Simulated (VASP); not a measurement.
Method: PBEsol GGA, VASP's PBE PAW potentials (set 64) (plane waves; VASP 6.6.1).

The input files of a VASP run:

KPOINTS:
```
kpoints
0
Gamma
 2 2 2
```

INCAR:
```
# general
SYSTEM  = FeRh
PREC    = Accurate
ENCUT   = 300
LREAL   = .False.
LASPH   = .True.

# electronic loop
EDIFF   = 1E-6
NELM    = 100
ALGO    = Normal
LMAXMIX = 4

# smearing
ISMEAR  = -1
SIGMA   = 0.1

# functional
GGA     = PS

# spin
ISPIN   = 2

# ions
ISIF    = 2

# output
LWAVE   = .False.
LCHARG  = .False.
LORBIT  = 11
```

### POSCAR
```
FeRh
5.984180
  0.5000000000   0.0000000000   0.0000000000
  0.0000000000   0.5000000000   0.0000000000
  0.0000000000   0.0000000000   0.5000000000
Fe Rh
1 1
Cart
 -0.0022260000  -0.0015305000  -0.0027170000
  0.2522260000   0.2515305000   0.2527170000
```

POTCAR, in this order: Fe Rh_pv (PBE.64 set). Program: vasp_std. The INCAR's line for the starting moments is left out here: 4 μB on Fe and 1 μB on Rh, parallel (ferromagnetic). FeRh's ground state is antiferromagnetic, which this two-atom cell can't hold.

At this cut-off the stress carries a Pulay error, which pulls relaxed volumes low. Gaps are read on the run's mesh, which can miss a band edge. The run has a spin-polarised start.

Problem. Predict the energy per atom (σ→0), cell moment, pressure, largest force, band gap (on the k-mesh).

Solution. 
```json
{
 "energy per atom (σ→0)": "-7340 meV/atom",
 "cell_moment": "2.76 μB",
 "band gap (on the k-mesh)": "none (metal, semimetal or under 0.01 eV)",
 "pressure": "-1.56 GPa",
 "largest_force": "0.449 eV/Å"
}
```

File OSZICAR:
```
...
DAV:  13    -0.147653547629E+02   -0.43981E-03   -0.15573E-03   668   0.427E-01    0.194E-01
DAV:  14    -0.147653724820E+02   -0.17719E-04   -0.27932E-04   808   0.191E-01    0.124E-01
DAV:  15    -0.147653230993E+02    0.49383E-04   -0.18868E-04   636   0.146E-01    0.702E-02
DAV:  16    -0.147653230327E+02    0.66555E-07   -0.63959E-05   678   0.113E-01    0.324E-02
DAV:  17    -0.147653194084E+02    0.36243E-05   -0.16475E-05   724   0.408E-02    0.224E-02
DAV:  18    -0.147653216107E+02   -0.22022E-05   -0.10295E-05   682   0.350E-02    0.490E-03
DAV:  19    -0.147653216453E+02   -0.34600E-07   -0.34847E-07   378   0.523E-03
   1 F= -.14765322E+02 E0= -.14680501E+02  d E =-.169641E+00  mag=     2.7648
```

The structure comes from a computed database's FeRh entry; how it stands against other phases isn't given here. The cell was not relaxed at this level, atoms are displaced from their ideal sites. The k-mesh is coarse (spacing up to 1.05 per Å, 2π included), so the numbers aren't converged in it: the moment is well below that of ferromagnetic FeRh on a dense mesh. The run is one of a series of settings (KPOINTS 2×2×2 Γ-centred mesh against the base run), some of them coarse on purpose.
